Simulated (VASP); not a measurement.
Energy against volume of HgSe (zinc blende). Method: PBE GGA with D3 dispersion (zero damping), VASP's PBE PAW potentials (set 64) (plane waves; VASP). Run with 520 eV cut-off, 10×10×10 Γ-centred mesh, first-order Methfessel-Paxton smearing of 0.10 eV, potentials Hg Se.

```tsv
V (Å³/atom)	E (eV/atom)
28.483	-2.32079
29.364	-2.32519
30.245	-2.32160
31.125	-2.31141
```

Q: Fit these four points and predict the energy of the run at 27.602 Å³/atom.

A: A cubic in V^(−2/3), the third-order Birch-Murnaghan form, passes through the four points with V0 = 29.38 Å³/atom and B0 = 48 GPa, and gives -2.3067 eV/atom there. The run gave -2.3068 eV/atom, -0.0 meV/atom from the fit; all five points give B0 = 48 GPa.

The compound is HgSe in the zinc blende structure. It was relaxed first.
